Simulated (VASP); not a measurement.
Level set in the input: r2SCAN meta-GGA, VASP's PBE PAW potentials (set 64), plane waves.

Input for VASP

### INCAR
```
# general
SYSTEM   =  B6P
PREC     =  Accurate
ENCUT    =  520
LREAL    =  Auto
LASPH    =  .True.
NBANDS   =  93

# electronic loop
EDIFF    =  1E-7
NELM     =  100
ALGO     =  Normal
LMIXTAU  =  .True.

# smearing
ISMEAR   =  0
SIGMA    =  0.01

# functional
METAGGA  =  R2SCAN

# output
LWAVE    =  .False.
LCHARG   =  .False.
NEDOS    =  1001

# other
LOPTICS  =  .True.
LPEAD    =  .True.
CSHIFT   =  0.1
```

**KPOINTS**
```
Regular mesh
0
gamma
 6 6 6
```

File POSCAR:
```
B6P
5.2400460
  0.5704982737   0.3293772480   0.7523577768
 -0.5704982737   0.3293772480   0.7523577768
  0.0000000000  -0.6587546868   0.7523577768
B P
12 2
Cartesian
 -0.3042180612   0.1756402997   0.8165945178
  0.3042180612  -0.1756404905   1.4404788126
 -0.0000000000  -0.3512808065   0.8165945178
  0.0000000000   0.3512806157   1.4404788126
  0.3042180612   0.1756402997   0.8165945178
 -0.3042180612  -0.1756404905   1.4404788126
 -0.1789763203   0.1033319980   0.2649697013
  0.1789763203  -0.1033321888   1.9921036292
  0.0000000000  -0.2066640631   0.2649697013
  0.0000000000   0.2066638723   1.9921036292
  0.1789763203   0.1033319980   0.2649697013
 -0.1789763203  -0.1033321888   1.9921036292
 -0.0000000000  -0.0000000773   0.9147890911
  0.0000000000  -0.0000001135   1.3422842393
```

POTCAR, in this order: B P (PBE.64 set). Program: vasp_std.

The run wrote:

stdout:
```
 POSCAR found type information on POSCAR B P
 POSCAR found :  2 types and      14 ions
 Reading from existing POTCAR
 Reading from existing POTCAR

 -----------------------------------------------------------------------------
|                                                                             |
|               ----> ADVICE to this user running VASP <----                  |
|                                                                             |
|     You enforced a specific xc type in the INCAR file but a different       |
|     type was found in the POTCAR file.                                      |
|     I HOPE YOU KNOW WHAT YOU ARE DOING!                                     |
|                                                                             |
 -----------------------------------------------------------------------------

 LDA part: xc-table for (None), standard interpolation
 POSCAR, INCAR and KPOINTS ok, starting setup

 -----------------------------------------------------------------------------
|                     _     ____    _    _    _____     _                     |
|                    | |   |  _ \  | |  | |  / ____|   | |                    |
|                    | |   | |_) | | |  | | | |  __    | |                    |
|                    |_|   |  _ <  | |  | | | | |_ |   |_|                    |
|                     _    | |_) | | |__| | | |__| |    _                     |
|                    (_)   |____/   \____/   \_____|   (_)                    |
|                                                                             |
|                                                                             |
|     internal error in GENERATE_KPOINTS_TRANS: number of G-vector            |
|     changed in star 3293 3292                                               |
|                                                                             |
|     If you are not a developer, you should not encounter this problem.      |
|     Please submit a bug report.                                             |
|                                                                             |
 -----------------------------------------------------------------------------
```

VASP stops with an error: internal error in GENERATE_KPOINTS_TRANS: number of G-vector changed in star 3293 3292 If you are not a developer, you should not encounter this problem. Please submit a bug report.

The structure comes from a computed database's B6P entry (R-3m); how it stands against other phases isn't given here. It was relaxed first.
